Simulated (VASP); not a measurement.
These are optB86b-vdW, VASP's PBE PAW potentials (set 64) (plane waves; VASP) values and carry that method's errors.

A VASP calculation is set up with these files.

**KPOINTS**
```
Regular mesh
0
Gamma
 6 6 6
```

INCAR:
```
SYSTEM = Mg2Ge
PREC = Accurate
ENCUT = 520
EDIFF = 1E-6
NELM = 100
ALGO = Normal
LREAL = .FALSE.
LASPH = .TRUE.
ISMEAR = 0
SIGMA = 0.05
GGA = MK
PARAM1 = 0.1234
PARAM2 = 1.0
LUSE_VDW = .TRUE.
AGGAC = 0.0
LMAXMIX = 4
LWAVE = .FALSE.
LCHARG = .FALSE.
IBRION = 2
ISIF = 3
NSW = 60
EDIFFG = -0.02
```

### POSCAR
```
Mg2Ge
1
   -0.0000000000     3.1864149291     3.1864149291
    3.1864149291     0.0000000000     3.1864149291
    3.1864149291     3.1864149291     0.0000000000
Mg Ge
2 1
Direct
  0.2500000000   0.2500000000   0.2500000000
  0.7500000000   0.7500000000   0.7500000000
  1.0000000000   1.0000000000   0.0000000000
```

POTCAR, in this order: Mg Ge_d (PBE.64 set). Program: vasp_std.

What does the run give for the energy per atom (σ→0), band gap (on the k-mesh)?

| Property | Value |
|---|---|
| energy per atom (σ→0) | -74.7 kJ/mol of atoms |
| band gap (on the k-mesh) | 0.19 eV |

### OSZICAR
```
...
DAV:   6    -0.239879781258E+01    0.45018E+00   -0.69107E-01   511   0.499E+00    0.173E+00
DAV:   7    -0.231999301469E+01    0.78805E-01   -0.31988E-01   516   0.392E+00    0.567E-01
DAV:   8    -0.232376770538E+01   -0.37747E-02   -0.22009E-02   486   0.252E+00    0.139E-01
DAV:   9    -0.232378005143E+01   -0.12346E-04   -0.14839E-03   511   0.759E-01    0.236E-02
DAV:  10    -0.232381683744E+01   -0.36786E-04   -0.55800E-05   436   0.741E-02    0.122E-02
DAV:  11    -0.232382466776E+01   -0.78303E-05   -0.12880E-05   466   0.222E-02    0.204E-03
DAV:  12    -0.232382479219E+01   -0.12443E-06   -0.35604E-07   363   0.485E-03
   1 F= -.23238248E+01 E0= -.23238138E+01  d E =-.232382E+01
```

The compound is Mg2Ge in the antifluorite structure. It was relaxed first. The start is the result of an earlier pass.
